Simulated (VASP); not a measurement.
Given:

```
CELL_PARAMETERS angstrom
      2.26938    -3.93069     0.00000
      2.26938     3.93069     0.00000
      0.00000     0.00000     7.03208
ATOMIC_POSITIONS crystal
  Pb 0.00000 0.00000 0.00000
  I  0.33333 0.66667 0.26557
  I  0.66667 0.33333 0.73443
```

Computed with PBEsol GGA, VASP's PBE PAW potentials (set 64) (plane waves; VASP). Run with 480 eV cut-off, 8×8×6 Γ-centred mesh, Gaussian smearing of 0.050 eV, potentials Pb_d I.

Without a dispersion term in the relaxation, distances and binding between the weakly bound layers, chains or molecules are unreliable, and so is what depends on them.

Each row applies one change to this cell, which was relaxed at other settings and keeps the small stress of the first row; at a fixed cut-off the stress holds a Pulay part, so it need not integrate to ΔE exactly. The first row keeps the ions as given while the others relax them, and its stress lies off their smooth trend, so the kink at zero strain is not a property of the material. Stress is in GPa, positive when the cell is compressed.

```json
[
 {"change": "none", "ΔE (meV/atom)": "0.0", "σxx": "-0.02", "σyy": "-0.02", "σzz": "-0.02", "largest shear component, with its sign (GPa)": "0.00"},
 {"change": "isotropic strain of +0.5 % with the ions relaxed", "ΔE (meV/atom)": "0.0", "σxx": "-0.13", "σyy": "-0.13", "σzz": "-0.03", "largest shear component, with its sign (GPa)": "0.00"},
 {"change": "isotropic strain of -0.5 % with the ions relaxed", "ΔE (meV/atom)": "0.5", "σxx": "0.24", "σyy": "0.24", "σzz": "0.19", "largest shear component, with its sign (GPa)": "0.00"},
 {"change": "isotropic strain of +1.0 % with the ions relaxed", "ΔE (meV/atom)": "0.6", "σxx": "-0.29", "σyy": "-0.29", "σzz": "-0.11", "largest shear component, with its sign (GPa)": "0.00"},
 {"change": "isotropic strain of -1.0 % with the ions relaxed", "ΔE (meV/atom)": "1.8", "σxx": "0.45", "σyy": "0.45", "σzz": "0.34", "largest shear component, with its sign (GPa)": "0.00"},
 {"change": "isotropic strain of +1.5 % with the ions relaxed", "ΔE (meV/atom)": "1.7", "σxx": "-0.44", "σyy": "-0.44", "σzz": "-0.17", "largest shear component, with its sign (GPa)": "0.00"},
 {"change": "isotropic strain of -1.5 % with the ions relaxed", "ΔE (meV/atom)": "3.9", "σxx": "0.69", "σyy": "0.69", "σzz": "0.53", "largest shear component, with its sign (GPa)": "0.00"},
 {"change": "isotropic strain of +2.0 % with the ions relaxed", "ΔE (meV/atom)": "3.3", "σxx": "-0.57", "σyy": "-0.57", "σzz": "-0.22", "largest shear component, with its sign (GPa)": "0.00"},
 {"change": "isotropic strain of -2.0 % with the ions relaxed", "ΔE (meV/atom)": "6.8", "σxx": "0.96", "σyy": "0.96", "σzz": "0.75", "largest shear component, with its sign (GPa)": "0.00"},
 {"change": "isotropic strain of +2.5 % with the ions relaxed", "ΔE (meV/atom)": "5.2", "σxx": "-0.70", "σyy": "-0.70", "σzz": "-0.25", "largest shear component, with its sign (GPa)": "0.00"},
 {"change": "isotropic strain of -2.5 % with the ions relaxed", "ΔE (meV/atom)": "10.7", "σxx": "1.25", "σyy": "1.25", "σzz": "1.02", "largest shear component, with its sign (GPa)": "0.00"},
 {"change": "isotropic strain of +3.0 % with the ions relaxed", "ΔE (meV/atom)": "7.5", "σxx": "-0.81", "σyy": "-0.81", "σzz": "-0.27", "largest shear component, with its sign (GPa)": "0.00"},
 {"change": "isotropic strain of -3.0 % with the ions relaxed", "ΔE (meV/atom)": "15.7", "σxx": "1.57", "σyy": "1.57", "σzz": "1.33", "largest shear component, with its sign (GPa)": "0.00"}
]
```

Failed runs are left out, and for metals the shear rows, which the mesh's noise covers.

The compound is PbI2 in the 1T layered structure.
